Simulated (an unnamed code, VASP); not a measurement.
# AlZnGeH: VASP beside the unnamed code

One calculation is typed for both programs; each brings its own data sets. How far apart do they land? The cell is taken from a series of runs on this material, whose earlier steps may have relaxed, scaled, displaced or heated it; both programs get it as it stands.

Program: the unnamed code. Level of theory: plane waves, with VASP 6.6.1 beside it; PBEsol. Results are calculated unless marked as measured.

The structure was built from a prototype and need not be the compound's stable phase.

## Step 1: The starting structure

Symmetry: P3m1, No. 156, trigonal system. Conventional cell: a = 3.870 Å, b = 3.870 Å, c = 4.865 Å, α = 90.00°, β = 90.00°, γ = 120.00°. Ge has 3 Al at 2.52 Å and 3 Zn at 2.57 Å nearest. Nearest to Zn lie 3 H at 2.36 Å and 3 Ge at 2.57 Å. Nearest to Al lie 1 H at 1.66 Å and 3 Ge at 2.52 Å. Nearest to H lie 1 Al at 1.66 Å. Farther neighbours are not listed.

Structure file:

```xyz
4
Lattice="3.8697 0.0000 0.0000 -1.9348 3.3512 0.0000 0.0000 0.0000 4.8652" Properties=species:S:1:pos:R:3 pbc="T T T"
Ge    1.9348    1.1171    3.2792
Zn    0.0000    2.2342    4.5471
Al   -1.9348    3.3512    2.1070
H    -1.9348    3.3512    0.4485
```

## Step 2: VASP: single point, PBEsol

With cell and atoms fixed, the geometry can't cause a difference; cores, projectors, grids and the points listed under the comparison can.

Lines of VASP's logs that name or quote its potential files are left out.

Contents of INCAR:

```
SYSTEM = AlZnGeH
PREC = Accurate
ENCUT = 500
EDIFF = 1E-06
NELM = 120
ISMEAR = -1
SIGMA = 0.03
LREAL = .FALSE.
ALGO = Normal
GGA = PS
NBANDS = 21
LORBIT = 11
LWAVE = .FALSE.
LCHARG = .FALSE.
ISIF = 2
LASPH = .TRUE.
GGA_COMPAT = .FALSE.
```

Contents of POSCAR:

```
AlZnGeH
1.0
    3.8696619813      0.0000000000      0.0000000000
   -1.9348309907      3.3512255799      0.0000000000
    0.0000000000      0.0000000000      4.8651820990
Ge Zn Al H
1 1 1 1
Direct
    0.6666666667      0.3333333333      0.6740093224
    0.3333333334      0.6666666666      0.9346174548
    0.0000000000      1.0000000000      0.4330840202
    0.0000000000      1.0000000000      0.0921892026
```

Contents of KPOINTS:

```
Automatic mesh
0
Gamma
10 10 6
0 0 0
```

The projector-augmented-wave data sets are Ge_d, Zn, Al and H (PBE family, release 64).

Started as:

```console
$ mpirun -np 1 vasp_std
```

Numbers of over 12 decimals in the logs are rounded to 6 here.

What it wrote:

```text
[banner, memory and clock lines left out]
running    1 mpi-ranks, on    1 nodes
 distrk:  each k-point on    1 cores,    1 groups
 distr:  one band on    1 cores,    1 groups

 POSCAR found type information on POSCAR GeZnAlH
 POSCAR found :  4 types and       4 ions
|                                                                             |
|               ----> ADVICE to this user running VASP <----                  |
|                                                                             |
|     You enforced a specific xc type in the INCAR file but a different       |
|     [... a line on the potential file left out ...]
|     I HOPE YOU KNOW WHAT YOU ARE DOING!                                     |
|                                                                             |

 LDA part: xc-table for (Slater+PW92), standard interpolation
 POSCAR, INCAR and KPOINTS ok, starting setup
 FFT: planning ... GRIDC
 FFT: planning ... GRID_SOFT
 FFT: planning ... GRID
 WAVECAR not read
 entering main loop
       N       E                     dE             d eps       ncg     rms          rms(c)
DAV:   1     0.177706283101E+03    0.17771E+03   -0.14234E+04  3250   0.273E+03
DAV:   2     0.103822415262E+02   -0.16732E+03   -0.16109E+03  3049   0.525E+02
DAV:   3    -0.127996492601E+02   -0.23182E+02   -0.22973E+02  3462   0.133E+02
DAV:   4    -0.135186128108E+02   -0.71896E+00   -0.71838E+00  3530   0.242E+01
DAV:   5    -0.135329791204E+02   -0.14366E-01   -0.14366E-01  3637   0.379E+00    0.492E+00
DAV:   6    -0.127828879668E+02    0.75009E+00   -0.19386E+00  3734   0.307E+01    0.343E+00
DAV:   7    -0.127004793150E+02    0.82409E-01   -0.61718E-01  3517   0.720E+00    0.105E+00
DAV:   8    -0.126932812099E+02    0.71981E-02   -0.34902E-02  4197   0.198E+00    0.432E-01
DAV:   9    -0.126931371001E+02    0.14411E-03   -0.49025E-03  3455   0.499E-01    0.124E-01
DAV:  10    -0.126930263223E+02    0.11078E-03   -0.47342E-04  3495   0.197E-01    0.338E-02
DAV:  11    -0.126930358698E+02   -0.95475E-05   -0.67619E-05  3522   0.560E-02    0.193E-02
DAV:  12    -0.126930356177E+02    0.25210E-06   -0.34861E-06  3404   0.134E-02
   1 F= -.12693036E+02 E0= -.12691529E+02  d E =-.301416E-02
```

OUTCAR, selected parts (step 2):

```text
ion  position               nearest neighbor table
   1  0.667  0.333  0.674-   3 2.52   3 2.52   3 2.52   2 2.57   2 2.57   2 2.57
   2  0.333  0.667  0.935-   1 2.57   1 2.57   1 2.57
   3  0.000  0.000  0.433-   4 1.66   1 2.52   1 2.52   1 2.52
   4  0.000  0.000  0.092-   3 1.66

  LATTYP: Found a hexagonal cell.
 ALAT       =     3.8696619813
 C/A-ratio  =     1.2572628107

 Subroutine GETGRP returns: Found  6 space group operations
 (whereof  6 operations were pure point group operations)

The static configuration has the point symmetry C_3v.

 Found     72 irreducible k-points:

   k-points           NKPTS =     72   k-points in BZ     NKDIM =     72   number of bands    NBANDS=     21

   dimension x,y,z NGX =    28 NGY =   28 NGZ =   36
   dimension x,y,z NGXF=    56 NGYF=   56 NGZF=   72

   ENCUT  =  500.0 eV  36.75 Ry    6.06 a.u.   7.06  7.06  8.87*2*pi/ulx,y,z

   NELECT =      30.0000    total number of electrons

 k-points in reciprocal lattice and weights: Automatic mesh
   0.00000000  0.00000000  0.00000000       0.002
   0.10000000  0.00000000  0.00000000       0.010
   0.20000000  0.00000000  0.00000000       0.010
   0.30000000  0.00000000  0.00000000       0.010
   0.40000000  0.00000000  0.00000000       0.010
   0.50000000  0.00000000  0.00000000       0.005
   0.10000000  0.10000000  0.00000000       0.010
   0.20000000  0.10000000  0.00000000       0.020
   0.30000000  0.10000000  0.00000000       0.020
[...]
0.40000000  0.20000000  0.50000000       0.010
   0.30000000  0.30000000  0.50000000       0.010

 average (electrostatic) potential at core
       1 -74.4004       2 -35.3479       3 -76.2000       4 -32.1242

 E-fermi :   3.8906

 k-point     1 :       0.0000    0.0000    0.0000
  band No.  band energies     occupation
    ...
      9      -3.2184      2.00000
     10      -3.0935      2.00000
     11      -3.0935      2.00000
     12      -1.3063      2.00000
     13       0.4894      2.00000
     14       4.8290      0.00000
     15       4.8290      0.00000
     16       6.7292      0.00000
     17       7.2987      0.00000
     18       7.2987      0.00000
    ...

 k-point     2 :       0.1000    0.0000    0.0000
  band No.  band energies     occupation
    ...
     10      -3.1020      2.00000
     11      -3.0922      2.00000
     12      -1.2098      2.00000
     13       0.5970      2.00000
     14       3.7050      1.99590
     15       4.4164      0.00000
     16       5.9785      0.00000
     17       7.8479      0.00000
     18       7.8670      0.00000
     19       9.0022      0.00000
    ...

 k-point     3 :       0.2000    0.0000    0.0000
  band No.  band energies     occupation
    ...
     11      -3.0841      2.00000
     12      -1.0114      2.00000
     13       0.8852      2.00000
     14       2.0638      2.00000
     15       3.7138      1.99450
     16       5.0974      0.00000
     17       7.8382      0.00000
     18       8.9386      0.00000
     19       9.2073      0.00000
     20      10.7209      0.00000
    ...

  Total       -0.0043951     -0.0043951     -0.0345874      0.0000000      0.0000000      0.0000000
  in kB       -0.1116107     -0.1116107     -0.8783210      0.0000000      0.0000000      0.0000000
  external PRESSURE =      -0.3671808 kB  Pullay stress =       0.0000000 kB

  energy-cutoff  :      500.00
  volume of cell :       63.09
      direct lattice vectors                 reciprocal lattice vectors
     3.869661981  0.000000000  0.000000000     0.258420504  0.149199148  0.000000000
    -1.934830991  3.351225580  0.000000000     0.000000000  0.298398295  0.000000000
     0.000000000  0.000000000  4.865182099     0.000000000  0.000000000  0.205542152

 POSITION                                       TOTAL-FORCE (eV/Angst)
 -----------------------------------------------------------------------------------
      1.93483      1.11708      3.27918         0.000000      0.000000      0.007114
      0.00000      2.23415      4.54708         0.000000     -0.000000      0.101801
      0.00000      0.00000      2.10703        -0.000000     -0.000000     -0.105785
      0.00000      0.00000      0.44852        -0.000000     -0.000000     -0.003129
 -----------------------------------------------------------------------------------
    total drift:                               -0.000007      0.000005      0.000152

  FREE ENERGIE OF THE ION-ELECTRON SYSTEM (eV)
  ---------------------------------------------------
  free  energy   TOTEN  =       -12.6930356177 eV

  energy  without entropy=      -12.6900214535  energy(sigma->0) =      -12.69152854

 total charge
# of ion       s       p       d       tot
------------------------------------------
    1        1.147   1.306  10.001  12.454
    2        0.613   0.313   9.754  10.679
    3        0.426   0.355   0.000   0.781
    4        0.506   0.011   0.000   0.518
--------------------------------------------------
tot          2.692   1.986  19.754  24.432

[... 3 further parts left out ...]
```

The run ends at a pressure of -0.04 GPa, with forces up to 0.11 eV/Å.

## Step 3: unnamed code: single point, PBEsol

The unnamed code runs on its PAW soft_1 files.

The same cell, functional, mesh and smearing now go to the unnamed code, which takes its cutoff from its data sets.

Contents of input.yaml:

```yaml
crystal:
  lattice:
    - [3.8696619813, 0.0, 0.0]
    - [-1.9348309907, 3.3512255799, 0.0]
    - [0.0, 0.0, 4.865182099]
  atoms:
    - { symbol: Ge, position: [0.6666666667, 0.3333333333, 0.6740093224] }
    - { symbol: Zn, position: [0.3333333333, 0.6666666667, -0.0653825452] }
    - { symbol: Al, position: [0.0, 0.0, 0.4330840202] }
    - { symbol: H, position: [0.0, 0.0, 0.0921892026] }
kpoints:
  mp_grid: { grid: [10, 10, 6] }
  band_path:
    path:
      - [[0.0, 0.0, 0.0], [0.5, 0.0, 0.0], [0.33333333, 0.33333333, 0.0], [0.0, 0.0, 0.0], [0.0, 0.0, 0.5], [0.5, 0.0, 0.5], [0.33333333, 0.33333333, 0.5], [0.0, 0.0, 0.5]]
      - [[0.5, 0.0, 0.5], [0.5, 0.0, 0.0]]
      - [[0.33333333, 0.33333333, 0.0], [0.33333333, 0.33333333, 0.5]]
    npoints: 8
scf:
  occupations: { method: fermi_dirac, width: 0.03 }
  n_extra_bands: 8
hamiltonian:
  xc: pbesol
  pseudopotentials: { kind: paw, paw: { folder: soft_1 }, xc_functional: pbe }
output:
  forces: true
  stress: true
  write_bands: true
  dos: { projected: true }
  write_density: true
  write_potential: true
  elf: true
  volumetric_format: npy
```

Started as:

```console
$ dft run input.yaml --threads 4 --pin off --max-ram 8192MiB --backend cpu --events-out ev --progress --plain --runs-dir out
```

What it wrote:

```text
scf.n_extra_bands = 8 over 15 filled bands (N_el = 30.0): the run solves 23 bands
Engine: dft, aarch64-unknown-linux-gnu
Pseudopotentials: kind: paw
Pseudopotential: Ge, paw, valence charge 14, recommended cutoff 420 eV (normal), soft_1/Ge.paw
Pseudopotential: Zn, paw, valence charge 12, recommended cutoff 420 eV (normal), soft_1/Zn.paw
Pseudopotential: Al, paw, valence charge 3, recommended cutoff 420 eV (normal), soft_1/Al.paw
Pseudopotential: H, paw, valence charge 1, recommended cutoff 420 eV (normal), soft_1/H.paw
Functional definition: PBEsol
  exchange = pbesol_x
  correlation = pbesol_c
Crystal: 4 atoms, lattice volume = 63.092 Å³
Basis set: ecut = 420 eV, 1241 PW (Γ), exchange–correlation on 54×54×72 points (8 copies of the dense FFT grid, shifted against one another)
Bands: 23, of which v1, the nominal top of the filled ones, is band 15 counted from 1 (14 counted from 0)
Symmetry: 6 space group operations
Space group: P3m1 (ITA 156), of the structure as read, at distance tolerance 4.0e-5 Å
k-points: 72 of 600 (time reversal used)
Non-local potential: Ge, projectors of the file, l = 0: 2, l = 1: 2, l = 2: 3, l = 3: 1
Non-local potential: Zn, projectors of the file, l = 0: 2, l = 1: 2, l = 2: 3, l = 3: 1
Non-local potential: Al, projectors of the file, l = 0: 2, l = 1: 2, l = 2: 1
Non-local potential: H, projectors of the file, l = 0: 2, l = 1: 1
PAW form: soft (Blöchl's): semilocal exchange-correlation on the pseudo side does not see the compensation charge
PAW frozen core: Ge, regenerated for the run's functional, and the local potential with it (the file was generated under x = pbe(κ = 0.804, μ = 0.219515), c = pbe(β = 0.066725))
PAW frozen core: Zn, regenerated for the run's functional, and the local potential with it (the file was generated under x = pbe(κ = 0.804, μ = 0.219515), c = pbe(β = 0.066725))
PAW frozen core: Al, regenerated for the run's functional, and the local potential with it (the file was generated under x = pbe(κ = 0.804, μ = 0.219515), c = pbe(β = 0.066725))
PAW one-centre angular grid: Ge, 590 points (default); XC on 64 Gauss nodes
PAW one-centre angular grid: Zn, 590 points (default); XC on 64 Gauss nodes
PAW one-centre angular grid: Al, 110 points (default); XC on 64 Gauss nodes
PAW one-centre angular grid: H, 110 points (default); XC on 64 Gauss nodes
Initial density: superposition of atomic densities (chi_scale 0.1, normalization cell, long waves kept (reshape's long-wave potential 0.01 eV rms))
Initial wavefunctions: pseudopotential atomic-orbital guess
Functional: x = pbesol(κ = 0.804, μ = 0.123457), c = pbesol(β = 0.046)
SCF iter   1: F=—  HF=-8073.840300 eV  |F-HF|=—  |Δ(HF+E_count)|=         —  Δρ=4.43e-2  dr2=1.44e0  ethr=3.10e-3  ⟨swp⟩=6.2  Hψ=8992  notcnv=0
preconditioner: auto → Kerker (q_TF=auto, 2.410 Å⁻¹)  [metal: Δε(μ)=0.042 eV  Ē_g=16.835 eV  σ=0.030 eV  W_gap=0.34  n_scr=20 (ndim 8)  ℏωp=25.6 eV  f_vac=0.000  D(μ)=0.90/eV (n_scr^D=2)]
SCF iter   2: F=—  HF=-8073.536494 eV  |F-HF|=—  |Δ(HF+E_count)|=   3.04e-1  Δρ=2.52e-2  dr2=4.70e-1  ethr=3.10e-3  ⟨swp⟩=2.6  Hψ=2948  notcnv=0  defer=166
SCF iter   3: F=—  HF=-8073.440909 eV  |F-HF|=—  |Δ(HF+E_count)|=   9.56e-2  Δρ=1.54e-2  dr2=1.04e-1  ethr=1.57e-3  ⟨swp⟩=2.0  Hψ=2610  notcnv=0  defer=169
SCF iter   4: F=—  HF=-8073.387835 eV  |F-HF|=—  |Δ(HF+E_count)|=   5.31e-2  Δρ=4.36e-3  dr2=6.02e-3  ethr=3.45e-4  ⟨swp⟩=2.0  Hψ=3070  notcnv=0  defer=172
SCF iter   5: F=—  HF=-8073.389128 eV  |F-HF|=—  |Δ(HF+E_count)|=   1.29e-3  Δρ=1.12e-3  dr2=8.93e-4  ethr=2.01e-5  ⟨swp⟩=2.1  Hψ=3183  notcnv=0  defer=171
SCF iter   6: F=—  HF=-8073.388634 eV  |F-HF|=—  |Δ(HF+E_count)|=   4.94e-4  Δρ=4.73e-4  dr2=2.03e-4  ethr=2.98e-6  ⟨swp⟩=2.0  Hψ=2586  notcnv=0  defer=171
SCF iter   7: F=—  HF=-8073.388625 eV  |F-HF|=—  |Δ(HF+E_count)|=   8.96e-6  Δρ=2.08e-4  dr2=3.26e-5  ethr=6.76e-7  ⟨swp⟩=2.7  Hψ=2720  notcnv=0  defer=171
SCF iter   8: F=—  HF=-8073.388622 eV  |F-HF|=—  |Δ(HF+E_count)|=   2.49e-6  Δρ=8.79e-5  dr2=6.59e-6  ethr=1.09e-7  ⟨swp⟩=2.4  Hψ=2534  notcnv=0  defer=171
SCF iter   9: F=—  HF=-8073.388621 eV  |F-HF|=—  |Δ(HF+E_count)|=   1.07e-6  Δρ=2.44e-5  dr2=4.19e-7  ethr=2.20e-8  ⟨swp⟩=2.1  Hψ=2087  notcnv=0  defer=171
SCF iter  10: F=-8073.388621 eV  HF=-8073.388621 eV  |F-HF|=1.29e-8  |Δ(HF+E_count)|=   2.29e-8  Δρ=6.18e-6  dr2=3.29e-8  ethr=3.33e-10  ⟨swp⟩=13.9  Hψ=11270  notcnv=0
SCF 1 converged in 10 iterations: F = -8073.388621 eV  dr2 = 3.29e-8
  greatest PAW one-centre occupation: 0.998 electrons in one spin orbital (limit 2), on the Ge atom at site 0 (counted from 0), in its partial waves of l = 2
NSCF: frozen V_eff on 75 k-points
SCF converged after 10 iterations
Free energy (F): -8073.388621 eV
Harris-Foulkes:  -8073.388621 eV  (|F-HF|=1.29e-8)
Internal energy: -8073.385604 eV  (E = F + TS)
E sigma→0 (E₀):  -8073.387113 eV
Entropy (-TS):   -0.003017 eV (-0.754 meV/atom)
Fermi energy:    7.082169 eV
--- Per-component energies (eV) ---
  E_band       = -142.161165
  E_kinetic    = 274.356230
  E_local      = -4672.805193  (includes V_loc(G=0)·N_el)
  E_nonlocal   = 1049.928546
  E_hartree    = 2037.289920
  E_xc         = -193.987508
  E_vxc        = -155.898841  (∫ρ·V_xc dr)
  E_paw        = -4287.889135  (= ΣΔE_a)
  E_vpaw       = -712.314863  (= ΣTr[D̂ρ^β])
  E_aug_tail   = -0.001163  (compensation charges beyond the density's cutoff)
  E_ewald      = -2282.011733
  E_core_change = 1.734433  (= ΣΔE_core)
  E_smearing   = -0.003017  (= −TS)
  E_closure    = -0.000000  (closes the sum)
  Σ components = -8073.388621   (vs F -8073.388621, Δ=0.00e0)
--- Forces (eV/Å), atoms counted from 1 ---
  atom   1  Ge     0.00000000    -0.00000000     0.02014506
  atom   2  Zn     0.00000000    -0.00000000     0.09295907
  atom   3  Al     0.00000000    -0.00000000    -0.11385903
  atom   4  H     -0.00000000     0.00000000     0.00078258
  max |Σ_I F_I| component: 2.77e-5 eV/Å
--- Stress (GPa, compression-positive) ---
       -0.103183      -0.000000       0.000000
       -0.000000      -0.103183      -0.000000
        0.000000       0.000000      -0.168898
  P = ⅓ Tr σ = -0.1251 GPa (-1.251 kbar)
--- Band table (eV; the first three rows and the last of 72) ---
  k-point 0: bands = [... 11 lower, 1.8865, 3.6827, 8.0208, 8.0208, 9.9129, 10.4851, 10.4851, 10.9852, ... 4 higher]
  k-point 1: bands = [... 11 lower, 1.0451, 4.7580, 8.0531, 8.0531, 10.1302, 10.6413, 10.6413, 10.9093, ... 4 higher]
  k-point 2: bands = [... 11 lower, 0.2954, 6.2743, 8.1205, 8.1205, 10.4273, 11.0361, 11.0635, 11.0635, ... 4 higher]
  k-point 71: bands = [... 11 lower, 1.9450, 2.3123, 2.9853, 4.7091, 5.5063, 12.3927, 13.6562, 14.2267, ... 4 higher]
```

It took 4.9 s on 4 threads of Arm Neoverse V2, shared host; peak memory 0.45 GiB.

The column dr2 measures how far the density is from self-consistency, as an energy; F and HF (Harris–Foulkes) agree once it is small.

## Step 4: Differences

Known differences besides the potentials themselves: the cutoff is 420 eV in the unnamed code and 500 eV in VASP; the unnamed code makes its cores anew for this functional, VASP keeps those of its PBE data sets. Total energies have different zeros and are not compared.

Both answers:

| quantity | unnamed code | VASP | difference |
| --- | --- | --- | --- |
| pressure (GPa) | -0.13 | -0.04 | -0.09 |

Forces (eV/Å; atoms numbered as in POSCAR):

| atom | unnamed code x, y, z | VASP x, y, z |
| --- | --- | --- |
| Ge1 | 0.000, 0.000, 0.020 | 0.000, 0.000, 0.007 |
| Zn2 | 0.000, 0.000, 0.093 | 0.000, 0.000, 0.102 |
| Al3 | 0.000, 0.000, -0.114 | 0.000, 0.000, -0.106 |
| H4 | 0.000, 0.000, 0.001 | 0.000, 0.000, -0.003 |

The forces differ by 5.2 meV/Å r.m.s., which is 12.3 % of the r.m.s. force of 0.042 eV/Å (both taken over all components).

## Step 5: Outcome

```
r.m.s. force difference (single point, PBEsol) : 5.2 meV/Å
```

In words: The r.m.s. force difference is 5.2 meV/Å (single point, PBEsol), within the 12 meV/Å picked in this series as the mark of a large difference. How closely two codes agree says nothing of how well the functional describes the real material.

[Lines on the potential files, build, host, timing and source positions are cut from VASP's logs without a mark.]

[Logs are printed without paths, hosts, clocks, repeated set-up lines and the standing remarks that a program may print on its own settings, such as how far it seeks lower states.]

[Hosts, paths, dates, database ids (printed as entryN), source tags and the programs' standing remarks are cut or masked in the printed files.]

[VASP runs that did not converge can be left out without a line of their own.]
